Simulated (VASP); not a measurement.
# BRh (Pm-3m) in VASP: single point with PBE

Aim: the single point of BRh with PBE.

Everything below comes from runs of VASP 6.6.1. Logs are shortened: lines on timing, memory, paths and dates and some standing lists are left out, and cuts for length are marked.

**1. The cell of the first run**

Symmetry: Pm-3m, No. 221, cubic system. The conventional cell has a = 2.545 Å, b = 2.545 Å, c = 2.545 Å, α = 90.00°, β = 90.00°, γ = 90.00°. Within 2.9 Å of B (site symmetry m-3m) lie 8 Rh at 2.20 Å and 6 B at 2.55 Å. Within 2.9 Å of Rh (site symmetry m-3m) lie 8 B at 2.20 Å and 6 Rh at 2.55 Å.

**2. Single point, PBE**

Input file INCAR:

```
ALGO     = Normal         # electronic algorithm
EDIFF    = 1E-6           # SCF threshold, eV
ENCUT    = 500            # plane-wave cutoff, eV
GGA      = PE             # functional
GGA_COMPAT= False        
ISIF     = 2              # what is computed and relaxed
ISMEAR   = -1             # smearing method
LASPH    = True           # aspherical terms in the spheres
LCHARG   = True           # write CHGCAR
LELF     = True           # ELF
LREAL    = False          # projectors in reciprocal space
LVHAR    = True         
LWAVE    = False          # write WAVECAR
NBANDS   = 16             # bands
NELM     = 120            # most SCF steps
PREC     = Accurate       # precision mode
SIGMA    = 0.1            # smearing width, eV
```

Input file KPOINTS:

```
k-points
0
Gamma
  13 13 13
```

Input file POSCAR:

```
BRh
1.0
    2.5451100000      0.0000000000      0.0000000000
    0.0000000000      2.5451100000      0.0000000000
    0.0000000000      0.0000000000      2.5451100000
B Rh
1 1
Direct
    0.0000000000      0.0000000000      0.0000000000
    0.5000000000      0.5000000000      0.5000000000
```

Potentials or basis: VASP PAW PBE potentials, release 64 (B, Rh_pv).

Run with:

```console
$ cat potpaw_PBE.64/B/POTCAR potpaw_PBE.64/Rh_pv/POTCAR > POTCAR
$ mpirun -np 1 vasp_std > vasp.out
```

OUTCAR:

```text
EDIFF = 1E-6
   ENCUT = 500
   GGA = PE
   ISIF = 2
   ISMEAR = -1
   LASPH = True
   LREAL = False
   NELM = 120
   PREC = Accurate

 ion  position               nearest neighbor table
   1  0.000  0.000  0.000-   2 2.20   2 2.20   2 2.20   2 2.20   2 2.20   2 2.20   2 2.20   2 2.20

   2  0.500  0.500  0.500-   1 2.20   1 2.20   1 2.20   1 2.20   1 2.20   1 2.20   1 2.20   1 2.20

  LATTYP: Found a simple cubic cell.
 ALAT       =     2.5451100000

  Lattice vectors:

 A1 = (   2.5451100000,   0.0000000000,   0.0000000000)
 A2 = (   0.0000000000,   2.5451100000,   0.0000000000)
 A3 = (   0.0000000000,   0.0000000000,   2.5451100000)

Analysis of symmetry for initial positions (statically):
=====================================================================
 Subroutine PRICEL returns:
 Original cell was already a primitive cell.

 Routine SETGRP: Setting up the symmetry group for a
 simple cubic supercell.

 Subroutine GETGRP returns: Found 48 space group operations
 (whereof 48 operations were pure point group operations)
 out of a pool of 48 trial point group operations.

The static configuration has the point symmetry O_h .

Analysis of symmetry for dynamics (positions and initial velocities):
=====================================================================
 Subroutine PRICEL returns:
 Original cell was already a primitive cell.

 Routine SETGRP: Setting up the symmetry group for a
 simple cubic supercell.

 Subroutine GETGRP returns: Found 48 space group operations
 (whereof 48 operations were pure point group operations)
 out of a pool of 48 trial point group operations.

The dynamic configuration has the point symmetry O_h .

 Subroutine INISYM returns: Found 48 space group operations
 (whereof 48 operations are pure point group operations),
 and found     1 'primitive' translations

----------------------------------------------------------------------------------------

                                     Primitive cell

  volume of cell :      16.4862

  direct lattice vectors                    reciprocal lattice vectors
     2.545110000  0.000000000  0.000000000     0.392910326  0.000000000  0.000000000
     0.000000000  2.545110000  0.000000000     0.000000000  0.392910326  0.000000000
     0.000000000  0.000000000  2.545110000     0.000000000  0.000000000  0.392910326

  length of vectors
     2.545110000  2.545110000  2.545110000     0.392910326  0.392910326  0.392910326

  position of ions in fractional coordinates (direct lattice)
     0.000000000  0.000000000  0.000000000
     0.500000000  0.500000000  0.500000000

  ion indices of the primitive-cell ions
   primitive index   ion index
                 1           1
                 2           2

----------------------------------------------------------------------------------------

 KPOINTS: k-points

Automatic generation of k-mesh.
 Grid dimensions read from file:
 generate k-points for:   13   13   13

 Generating k-lattice:

  Cartesian coordinates                     Fractional coordinates (reciprocal lattice)
     0.030223871  0.000000000  0.000000000     0.076923077  0.000000000  0.000000000
     0.000000000  0.030223871  0.000000000     0.000000000  0.076923077  0.000000000
     0.000000000  0.000000000  0.030223871     0.000000000  0.000000000  0.076923077

  Length of vectors
     0.030223871  0.030223871  0.030223871

  Shift w.r.t. Gamma in fractional coordinates (k-lattice)
     0.000000000  0.000000000  0.000000000

 Subroutine IBZKPT returns following result:
 ===========================================

 Found     84 irreducible k-points:

 Following reciprocal coordinates:
            Coordinates               Weight
  0.000000  0.000000  0.000000      1.000000
  0.076923  0.000000  0.000000      6.000000
  0.153846  0.000000  0.000000      6.000000
  0.230769  0.000000  0.000000      6.000000
  0.307692  0.000000  0.000000      6.000000
  0.384615  0.000000  0.000000      6.000000
[... 16 lines left out ...]
  0.307692  0.307692  0.000000     12.000000
  0.384615  0.307692  0.000000     24.000000
 [... further k-points ...]
   k-points           NKPTS =     84   k-points in BZ     NKDIM =     84   number of bands    NBANDS=     16
   number of dos      NEDOS =    301   number of ions     NIONS =      2
   total plane-waves  NPLWV =   8000
   dimension x,y,z NGX =    20 NGY =   20 NGZ =   20
   dimension x,y,z NGXF=    40 NGYF=   40 NGZF=   40
   ions per type =               1   1
   NGX,Y,Z   is equivalent  to a cutoff of  13.06, 13.06, 13.06 a.u.
   NGXF,Y,Z  is equivalent  to a cutoff of  26.13, 26.13, 26.13 a.u.
 SYSTEM =  unknown system
   PREC   = accura    normal or accurate (medium, high low for compatibility)
   ISTART =      0    job   : 0-new  1-cont  2-samecut
   ICHARG =      2    charge: 1-file 2-atom 10-const
   ISPIN  =      1    spin polarized calculation?
   LNONCOLLINEAR =      F non collinear calculations
   LSORBIT =      F    spin-orbit coupling
   LASPH  =      T    aspherical Exc in radial PAW
   ENCUT  =  500.0 eV  36.75 Ry    6.06 a.u.   4.64  4.64  4.64*2*pi/ulx,y,z
   NELM   =    120;   NELMIN=  2; NELMDL= -5     # of ELM steps
   EDIFF  = 0.1E-05   stopping-criterion for ELM
   LREAL  =      F    real-space projection
   EDIFFG = 0.1E-04   stopping-criterion for IOM
   NSW    =      0    number of steps for IOM
   IBRION =     -1    ionic relax: 0-MD 1-quasi-New 2-CG
   NFREE  =      0    steps in history (QN), initial steepest desc. (CG)
   ISIF   =      2    stress and relaxation
   ISYM   =      2    0-nonsym 1-usesym 2-fastsym
   POTIM  = 0.5000    time-step for ionic-motion
   TEBEG  =    0.0;   TEEND  =   0.0 temperature during run
   PSTRESS=    0.0 pullay stress
   NELECT =      18.0000    total number of electrons
   NUPDOWN=      -1.0000    fix difference up-down
   EMIN   =  10.00;   EMAX   =-10.00  energy-range for DOS
   EFERMI =   0.00;   METHOD = LEGACY
   ISMEAR =    -1;   SIGMA  =   0.10  broadening in eV -4-tet -1-fermi 0-gaus
   EFERMI_NEDOS =   21; number of points for ismear=-14 and -15
   IALGO  =     38    algorithm
   IMIX   =      4    mixing-type and parameters
     AMIX     =   0.40;   BMIX     =  1.00
     AMIX_MAG =   1.60;   BMIX_MAG =  1.00
  volume/ion in A,a.u.               =       8.24        55.63
  Fermi-wavevector in a.u.,A,eV,Ry     =   1.685747  3.185600 38.664268  2.841744
  Thomas-Fermi vector in A             =   2.768536
   LORBIT       =      0    0 simple, 1 ext, 2 COOP (PROOUT), +10 PAW based schemes
   GGA     = PE    functional components
   LHFCALC =     F    Hartree Fock is set to
   AEXX    =    0.0000 exact exchange contribution
   IVDW    =     0    specifies the selected vdW correction
   LEPSILON=     F    determine dielectric tensor
   LRPA    =     F    only Hartree local field effects (RPA)
 non-spin polarized calculation
  energy-cutoff  :      500.00
  volume of cell :       16.49
 maximum number of plane-waves:       437
 NGX is ok and might be reduce to    20
   NGX =  9   NGY =  9   NGZ =  9

 number of electron      18.0000003 magnetization

 Free energy of the ion-electron system (eV)
  ---------------------------------------------------
  ext. energy  EPLUGINS =         0.00000000
  ---------------------------------------------------
  free energy    TOTEN  =       -13.21955470 eV

  energy without entropy =      -13.20162251  energy(sigma->0) =      -13.21058860

 E-fermi :  15.5511     XC(G=0): -14.7973

 val. band max:       15.5466157819   @ k =   0.4615   0.3077   0.3077
 cond. band min:      15.5587821148   @ k =   0.4615   0.4615   0.0000
 fundamental gap:      0.0121663329
 Fermi energy:        15.5510731572

 k-point     1 :       0.0000    0.0000    0.0000
  band No.  band energies     occupation
      1     -32.5903      2.00000
      2     -32.5903      2.00000
      3     -32.5903      2.00000
      4       0.6628      2.00000
      5       7.5656      2.00000
      6       7.5656      2.00000
[... 8 lines left out ...]
     15      31.9720      0.00000
     16      34.6362      0.00000

 k-point     2 :       0.0769    0.0000    0.0000
  band No.  band energies     occupation
      1     -32.6344      2.00000
      2     -32.5862      2.00000
      3     -32.5862      2.00000
      4       0.8133      2.00000
      5       7.6131      2.00000
      6       7.6493      2.00000
[... 8 lines left out ...]
     15      32.4134      0.00000
     16      34.6368      0.00000

 k-point     3 :       0.1538    0.0000    0.0000
  band No.  band energies     occupation
      1     -32.7556      2.00000
      2     -32.5750      2.00000
      3     -32.5750      2.00000
      4       1.2484      2.00000
      5       7.7479      2.00000
      6       7.8401      2.00000
[... 8 lines left out ...]
     15      33.6896      0.00000
     16      34.6396      0.00000

 k-point     4 :       0.2308    0.0000    0.0000
  band No.  band energies     occupation
      1     -32.9239      2.00000
      2     -32.5592      2.00000
      3     -32.5592      2.00000
      4       1.9254      2.00000
      5       7.9460      2.00000
      6       7.9490      2.00000
[... 8 lines left out ...]
     15      34.6145      0.00000
     16      35.0485      0.00000
[... 324 lines left out ...]
 k-point    22 :       0.4615    0.2308    0.0000
  band No.  band energies     occupation
      1     -33.2773      2.00000
      2     -32.8393      2.00000
      3     -32.4920      2.00000
      4       4.8118      2.00000
      5       6.5696      2.00000
      6       9.4872      2.00000
[... 8 lines left out ...]
     15      32.6503      0.00000
     16      34.6295      0.00000

 k-point    23 :       0.3077    0.3077    0.0000
  band No.  band energies     occupation
      1     -33.0448      2.00000
      2     -33.0277      2.00000
      3     -32.4972      2.00000
      4       4.0418      2.00000
      5       7.3633      2.00000
      6       9.5318      2.00000
[... 8 lines left out ...]
     15      34.6302      0.00000
     16      35.1766      0.00000

 k-point    24 :       0.3846    0.3077    0.0000
  band No.  band energies     occupation
      1     -33.1755      2.00000
      2     -33.0175      2.00000
      3     -32.4840      2.00000
      4       4.2975      2.00000
      5       7.3291      2.00000
      6       9.8167      2.00000
[... 8 lines left out ...]
     15      34.3937      0.00000
     16      34.6306      0.00000

 [... further k-points ...]
[... 5 lines left out ...]
  --------------------------------------------------------------------------------------
  -------------------------------------------------------------------------------------
  Total        8.5060127      8.5060127      8.5060127      0.0000000      0.0000000     -0.0000000
  in kB      826.6409943    826.6409943    826.6409943      0.0000000      0.0000000     -0.0000000
  external PRESSURE =     826.6409943 kB  Pullay stress =       0.0000000 kB

 VOLUME and BASIS-vectors are now :
 -----------------------------------------------------------------------------
  energy-cutoff  :      500.00
  volume of cell :       16.49
      direct lattice vectors                 reciprocal lattice vectors
     2.545110000  0.000000000  0.000000000     0.392910326  0.000000000  0.000000000
     0.000000000  2.545110000  0.000000000     0.000000000  0.392910326  0.000000000
     0.000000000  0.000000000  2.545110000     0.000000000  0.000000000  0.392910326

 POSITION                                       TOTAL-FORCE (eV/Angst)
 -----------------------------------------------------------------------------------
      0.00000      0.00000      0.00000         0.000000      0.000000      0.000000
      1.27256      1.27256      1.27256         0.000000      0.000000      0.000000
 -----------------------------------------------------------------------------------
    total drift:                               -0.000000      0.000000     -0.000000

  FREE ENERGIE OF THE ION-ELECTRON SYSTEM (eV)
  ---------------------------------------------------
  free  energy   TOTEN  =       -13.2195547015 eV

  energy  without entropy=      -13.2016225051  energy(sigma->0) =      -13.21058860
```

Wall time 29 s (1 thread of Intel Xeon 8259CL, shared host); peak memory 0.14 GiB.

What came out:

- Free energy: -13.2196 eV
- Pressure: 82.7 GPa
- Band gap on the k mesh: zero (band 9 reaches 15.73 eV, above the bottom of band 10 at 15.56 eV)
